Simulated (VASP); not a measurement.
Method: PBEsol GGA, VASP's PBE PAW potentials (set 64) (plane waves; VASP 6.6.1).

Gaps are without spin-orbit coupling.

| Property | Value |
|---|---|
| volume per atom | 20.04 Å³/atom |
| band gap (over mesh and band path) | 1.45 eV |
| smallest direct gap (over mesh and band path) | 1.83 eV |
| Hill bulk modulus | 85.7 GPa |
| Hill shear modulus | 53.4 GPa |

Problem. Which relaxed crystal gives these values?
A) TiO2, P4_2/mnm (136)
B) SnO2, Pbcn (60)
C) GaP, F-43m (216)
D) C, Fd-3m (227)

Solution. C, GaP, F-43m (216)
